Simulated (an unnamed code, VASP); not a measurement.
# SnGe: VASP beside the unnamed code, part 3 of 3

Aim: how closely do two programs agree when they are given the same cell, functional and k mesh? The cell is taken from a series of runs on this material, whose earlier steps may have relaxed, scaled, displaced or heated it; both programs get it as it stands.

VASP 6.6.1 and the unnamed code.

So far: The starting structure; the unnamed code: zone-centre phonons, PBEsol, pair 1; VASP: zone-centre phonons, PBEsol, pair 1; Side by side.

## Step 5: VASP: zone-centre phonons, PBEsol, pair 2

Level of this step: PBEsol; plane waves and PAW (Ge_d, Sn_d) (VASP).

Second derivatives magnify differences that forces hide, and they need a tight electronic threshold.

Input file INCAR:

```
SYSTEM = SnGe
PREC = Accurate
ENCUT = 500
EDIFF = 1E-08
NELM = 120
ISMEAR = 0
SIGMA = 0.01
LREAL = .FALSE.
ALGO = Normal
GGA = PS
NBANDS = 20
LORBIT = 11
LWAVE = .FALSE.
LCHARG = .FALSE.
ISIF = 2
IBRION = 8
LASPH = .TRUE.
GGA_COMPAT = .FALSE.
NELMDL = -8
KPAR = 2
```

Input file POSCAR:

```
SnGe
1.0
    4.4715251056      0.0000000000      0.0000000000
   -2.2357625528      3.7235137838      0.0000000000
    0.0000000000      0.0000000000     25.3000000000
Ge Sn
1 1
Direct
    0.3313316161      0.6626632322      0.4094105915
    0.6686683839      0.3373367678      0.3811032425
```

Input file KPOINTS:

```
Automatic mesh
0
Gamma
9 9 1
0 0 0
```

The projector-augmented-wave data sets are Ge_d and Sn_d (PBE family, release 64).

On the command line:

```sh
$ mpirun -np 2 vasp_std
```

Numbers of over 12 decimals in the logs are rounded to 6 here.

Output:

```text
[banner, memory and clock lines left out]
running    2 mpi-ranks, on    1 nodes
[...]
[... a notice as in an earlier step ...]

 LDA part: xc-table for (Slater+PW92), standard interpolation
 POSCAR, INCAR and KPOINTS ok, starting setup
[...]
entering main loop
       N       E                     dE             d eps       ncg     rms          rms(c)
DAV:   1     0.163937097789E+03    0.16394E+03   -0.13022E+04  1200   0.117E+03
DAV:   2     0.840206962291E+01   -0.15554E+03   -0.15236E+03  1156   0.259E+02
DAV:   3    -0.766559301313E+01   -0.16068E+02   -0.15970E+02  1424   0.106E+02
DAV:   4    -0.817558605173E+01   -0.50999E+00   -0.50940E+00  1188   0.233E+01
[...]
DAV:  26    -0.798606958383E+01   -0.86042E-07   -0.17793E-10   884   0.124E-04    0.867E-06
DAV:  27    -0.798606960968E+01   -0.25858E-07    0.49844E-10  1008   0.843E-05    0.705E-06
DAV:  28    -0.798606961463E+01   -0.49431E-08    0.81752E-10   812   0.457E-05
   1 F= -.79860696E+01 E0= -.79860696E+01  d E =-.848249E-08
[...]
RMM:  22    -0.219908692524E+00   -0.32730E-07   -0.53397E-09  2041   0.294E-05    0.294E-06
RMM:  23    -0.219908706017E+00   -0.13493E-07   -0.35930E-09  1934   0.280E-05    0.789E-07
RMM:  24    -0.219908711988E+00   -0.59711E-08   -0.28773E-09  1919   0.275E-05    0.497E-07
 first order change of Fermi-energy   0.21307E+00
 force on displaced ion       2 direction 2 :   0.000  -8.331   0.157
 Linear response progress:
  Degree of freedom:   6/  6
       N       E                     dE             d eps       ncg     rms          rms(c)
RMM:   1    -0.228877809784E+00   -0.22888E+00    0.79859E-01  1137   0.105E+01
RMM:   2    -0.236247685412E+00   -0.73699E-02   -0.22014E-02  1905   0.987E-01    0.662E-02
RMM:   3    -0.236343206657E+00   -0.95521E-04   -0.24425E-03  2064   0.408E-01    0.255E-02
RMM:   4    -0.236270964939E+00    0.72242E-04   -0.49972E-04  1972   0.185E-01    0.167E-02
[...]
RMM:  17    -0.236276604905E+00   -0.11194E-06   -0.68219E-10  2037   0.689E-05    0.768E-06
RMM:  18    -0.236276658144E+00   -0.53240E-07   -0.18003E-09  1983   0.628E-05    0.382E-06
RMM:  19    -0.236276663677E+00   -0.55330E-08   -0.15674E-09  1966   0.440E-05    0.165E-06
 first order change of Fermi-energy  -0.13685E+01
 force on displaced ion       2 direction 3 :   0.000   0.158  -3.195
 Linear response finished
```

Hardware: 2 MPI ranks of Intel Xeon 6975P-C (Granite Rapids), shared host.

From OUTCAR (step 5):

```text
  Total       -1.5256428     -0.6116644     -0.0266559      0.0000000      0.0007825      0.0000000
  in kB       -5.8027558     -2.3264549     -0.1013853      0.0000000      0.0029761      0.0000000
  external PRESSURE =      -2.7435320 kB  Pullay stress =       0.0000000 kB

 POSITION                                       TOTAL-FORCE (eV/Angst)
 -----------------------------------------------------------------------------------
      0.00000      2.46744     10.35809         0.000000      0.001622      0.001647
      2.23576      1.25608      9.64191         0.000000     -0.001622     -0.001647
 -----------------------------------------------------------------------------------
    total drift:                               -0.000006     -0.000598     -0.000325

[... 1 part as in an earlier step ...]

[... 1 further part left out ...]
```

## Step 6: unnamed code: zone-centre phonons, PBEsol, pair 2

The same cell, functional, mesh and smearing now go to the unnamed code, which takes its cutoff from its data sets.

The cell is taken from a series of runs on this material, whose earlier steps may have relaxed, scaled, displaced or heated it; both programs get it as it stands.

Input file input.yaml:

```yaml
crystal:
  lattice:
    - [4.4715251056, 0.0, 0.0]
    - [-2.2357625528, 3.7235137838, 0.0]
    - [0.0, 0.0, 25.3]
  atoms:
    - { symbol: Ge, position: [0.3313316161, 0.6626632322, 0.4094105915] }
    - { symbol: Sn, position: [0.6686683839, 0.3373367678, 0.3811032425] }
  periodic: [true, true, false]
kpoints:
  mp_grid: { grid: [9, 9, 1] }
hamiltonian:
  xc: pbesol
  pseudopotentials: { kind: paw, paw: { folder: soft_1 }, xc_functional: pbe }
scf:
  occupations: { method: gaussian, width: 0.01 }
output:
  eigenvalues: true
phonons:
  method: dfpt
```

On the command line:

```sh
$ dft run input.yaml --threads 4 --pin off --max-ram 16384MiB --backend cpu --events-out ev --progress --plain --runs-dir out
```

Output:

```text
[...]
Crystal: 2 atoms, lattice volume = 421.240 Å³
Basis set: ecut = 420 eV, 8271 PW (Γ), exchange–correlation on 60×60×360 points (8 copies of the dense FFT grid, shifted against one another)
Bands: 18, of which v1, the nominal top of the filled ones, is band 14 counted from 1 (13 counted from 0)
Symmetry: 2 space group operations
k-points: 25 of 81 (time reversal used)
[...]
k-point 2: bands = [... 10 lower, -14.2091, -8.7281, -6.2182, -5.7434, -3.1269, -2.1567, -0.4282, 0.3025]
  k-point 24: bands = [... 10 lower, -13.4347, -10.4181, -6.9277, -5.6022, -3.1814, -0.7439, -0.2347, 0.4731]
  ° read free of the cell's end (the report's vacuum.weakly_bound_levels)
[...]
ASR residual: 5.874e-5 → 0.000e0 eV/Å²; symmetrization residual: 1.384e-5 eV/Å²
  ASR residual per site (eV/Å²): 1.96e-5 5.87e-5
  Γ frequencies (cm⁻¹): 0.00 0.00 0.00 139.28 217.89 224.16
[...]
[key lines of the parts left out:]
SCF converged after 12 iterations
Free energy (F): -10202.146385 eV
Fermi energy:    -4.478349 eV
```

Run time: 41 s. Hardware: 4 threads of Arm Neoverse V1, shared host; peak memory 1.2 GiB.

## Step 7: Comparison

Compared:

```csv
quantity,unnamed code,VASP,difference
optical mode 1 (cm⁻¹),139.3,138.7,+0.40 %
optical mode 2 (cm⁻¹),217.9,217.8,+0.05 %
optical mode 3 (cm⁻¹),224.2,224.2,-0.02 %
```

Modes are paired by rising frequency, not by their patterns, so a pair may set unlike modes beside each other; they are those without the splitting of longitudinal modes. Where the cell holds vacuum, a pressure given here is an average over it and none of the material.

## Step 8: VASP: zone-centre phonons, PBEsol, pair 3

Second derivatives magnify differences that forces hide, and they need a tight electronic threshold.

INCAR is that of step 5.

Input file POSCAR:

```
SnGe
1.0
    4.2995433708      0.0000000000      0.0000000000
   -2.1497716854      3.8724543350      0.0000000000
    0.0000000000      0.0000000000     25.3000000000
Ge Sn
1 1
Direct
    0.3351465004      0.6702930008      0.4094126392
    0.6648534996      0.3297069992      0.3811011948
```

KPOINTS is that of step 5.

On the command line:

```sh
$ mpirun -np 2 vasp_std
```

Output:

```text
[... set-up lines as in an earlier step ...]
 entering main loop
       N       E                     dE             d eps       ncg     rms          rms(c)
DAV:   1     0.159248582296E+03    0.15925E+03   -0.13042E+04  1216   0.117E+03
DAV:   2     0.731829698802E+01   -0.15193E+03   -0.14944E+03  1208   0.256E+02
DAV:   3    -0.772035180489E+01   -0.15039E+02   -0.15004E+02  1408   0.105E+02
DAV:   4    -0.817683296595E+01   -0.45648E+00   -0.45591E+00  1204   0.222E+01
[...]
DAV:  26    -0.798560144402E+01   -0.85583E-07   -0.20304E-10   860   0.128E-04    0.878E-06
DAV:  27    -0.798560147254E+01   -0.28517E-07    0.45128E-10   988   0.847E-05    0.741E-06
DAV:  28    -0.798560147627E+01   -0.37298E-08    0.79766E-10   828   0.445E-05
   1 F= -.79856015E+01 E0= -.79856015E+01  d E =-.123010E-07
 Linear response reoptimize wavefunctions to high precision
DAV:   1    -0.798560148225E+01   -0.59836E-08    0.75810E-10   820   0.431E-05
DAV:   2    -0.798560148225E+01    0.54570E-11    0.82929E-10   824   0.242E-05
 Linear response DOF=           6
 Linear response progress:
[...]
RMM:  19    -0.220307335065E+00    0.73883E-07    0.10712E-08  2032   0.398E-05    0.851E-06
RMM:  20    -0.220307292990E+00    0.42075E-07    0.66640E-09  1921   0.299E-05    0.312E-06
RMM:  21    -0.220307302337E+00   -0.93468E-08    0.73004E-09  1874   0.249E-05    0.161E-06
 first order change of Fermi-energy  -0.22313E+00
 force on displaced ion       2 direction 2 :   0.000  -7.939  -0.137
 Linear response progress:
  Degree of freedom:   6/  6
       N       E                     dE             d eps       ncg     rms          rms(c)
RMM:   1    -0.228698163654E+00   -0.22870E+00    0.79857E-01  1133   0.105E+01
RMM:   2    -0.236070111636E+00   -0.73719E-02   -0.22034E-02  1904   0.988E-01    0.661E-02
RMM:   3    -0.236166738066E+00   -0.96626E-04   -0.24326E-03  2069   0.407E-01    0.255E-02
RMM:   4    -0.236095570749E+00    0.71167E-04   -0.49989E-04  1971   0.186E-01    0.166E-02
[...]
RMM:  17    -0.236102806854E+00   -0.86050E-07   -0.34482E-10  1952   0.712E-05    0.752E-06
RMM:  18    -0.236102876906E+00   -0.70051E-07   -0.76750E-10  2003   0.679E-05    0.338E-06
RMM:  19    -0.236102869543E+00    0.73621E-08    0.10972E-10  2035   0.369E-05    0.170E-06
 first order change of Fermi-energy  -0.13880E+01
 force on displaced ion       2 direction 3 :  -0.000  -0.138  -3.187
 Linear response finished
```

Hardware: 2 MPI ranks of Intel Xeon 6975P-C (Granite Rapids), shared host.

From OUTCAR (step 8):

```text
  Total       -0.5730631     -1.5617190     -0.0263040      0.0000000     -0.0016018      0.0000000
  in kB       -2.1796354     -5.9399709     -0.1000466      0.0000000     -0.0060926      0.0000000
  external PRESSURE =      -2.7398843 kB  Pullay stress =       0.0000000 kB

 POSITION                                       TOTAL-FORCE (eV/Angst)
 -----------------------------------------------------------------------------------
      0.00000      2.59568     10.35814         0.000000     -0.001355      0.001356
      2.14977      1.27678      9.64186        -0.000000      0.001355     -0.001356
 -----------------------------------------------------------------------------------
    total drift:                                0.000001      0.001039     -0.001325

[... 1 part as in an earlier step ...]

[... 1 further part left out ...]
```

## Step 9: unnamed code: zone-centre phonons, PBEsol, pair 3

The same cell, functional, mesh and smearing now go to the unnamed code, which takes its cutoff from its data sets.

The cell is taken from a series of runs on this material, whose earlier steps may have relaxed, scaled, displaced or heated it; both programs get it as it stands.

input.yaml, the sections that differ from step 6:

```yaml
crystal:
  lattice:
    - [4.2995433708, 0.0, 0.0]
    - [-2.1497716854, 3.872454335, 0.0]
    - [0.0, 0.0, 25.3]
  atoms:
    - { symbol: Ge, position: [0.3351465004, 0.6702930008, 0.4094126392] }
    - { symbol: Sn, position: [0.6648534996, 0.3297069992, 0.3811011948] }
  periodic: [true, true, false]
# kpoints, hamiltonian, scf, output, phonons: as in step 6
```

On the command line:

```sh
$ dft run input.yaml --threads 4 --pin off --max-ram 16384MiB --backend cpu --events-out ev --progress --plain --runs-dir out
```

Output:

```text
[...]
Crystal: 2 atoms, lattice volume = 421.240 Å³
Basis set: ecut = 420 eV, 8255 PW (Γ), exchange–correlation on 60×60×360 points (8 copies of the dense FFT grid, shifted against one another)
Bands: 18, of which v1, the nominal top of the filled ones, is band 14 counted from 1 (13 counted from 0)
Symmetry: 2 space group operations
k-points: 25 of 81 (time reversal used)
[...]
k-point 2: bands = [... 10 lower, -14.2489, -8.8732, -6.2874, -5.3861, -2.7380, -2.2306, -0.6073, 0.2402]
  k-point 24: bands = [... 10 lower, -13.3356, -10.4340, -6.9987, -5.5525, -3.1776, -1.2759, -0.5436, 0.4529]
  ° read free of the cell's end (the report's vacuum.weakly_bound_levels)
[...]
ASR residual: 8.047e-5 → 0.000e0 eV/Å²; symmetrization residual: 1.709e-5 eV/Å²
  ASR residual per site (eV/Å²): 3.52e-5 8.05e-5
  Γ frequencies (cm⁻¹): 0.00 0.00 0.00 139.30 219.16 222.93
[...]
[key lines of the parts left out:]
SCF converged after 12 iterations
Free energy (F): -10202.145894 eV
Fermi energy:    -4.478768 eV
```

Wall time 36 s (4 threads of Arm Neoverse V1, shared host); peak memory 1.2 GiB.

## Step 10: Differences

Both answers:

| quantity | unnamed code | VASP | difference |
| --- | --- | --- | --- |
| optical mode 1 (cm⁻¹) | 139.3 | 138.7 | +0.46 % |
| optical mode 2 (cm⁻¹) | 219.2 | 219.7 | -0.25 % |
| optical mode 3 (cm⁻¹) | 222.9 | 223.4 | -0.21 % |

Modes are paired by rising frequency, not by their patterns, so a pair may set unlike modes beside each other; they are those without the splitting of longitudinal modes. Where the cell holds vacuum, a pressure given here is an average over it and none of the material.

## Step 11: Summary of results

```yaml
r_m_s_difference_of_the_optical_zone_centre_modes_each_program_s_sorted_by_frequency_zone_centre_phonons_pbesol_pair_1: 0.41 cm⁻¹
r_m_s_difference_of_the_optical_zone_centre_modes_each_program_s_sorted_by_frequency_zone_centre_phonons_pbesol_pair_2: 0.33 cm⁻¹
r_m_s_difference_of_the_optical_zone_centre_modes_each_program_s_sorted_by_frequency_zone_centre_phonons_pbesol_pair_3: 0.55 cm⁻¹
```

In words: The r.m.s. difference of the optical zone-centre modes, each program's sorted by frequency is 0.41 cm⁻¹ (zone-centre phonons, PBEsol, pair 1). 1 further pair of this series is not shown here. Such differences can come from data sets, numerical settings and the points named under the comparisons, not from the functional's error against experiment.

[Lines on the potential files, build, host, timing and source positions are cut from VASP's logs without a mark.]

[Logs are printed without paths, hosts, clocks, repeated set-up lines and the standing remarks that a program may print on its own settings, such as how far it seeks lower states.]

[Hosts, paths, dates, database ids (printed as entryN), source tags and the programs' standing remarks are cut or masked in the printed files.]

[VASP runs that did not converge can be left out without a line of their own.]
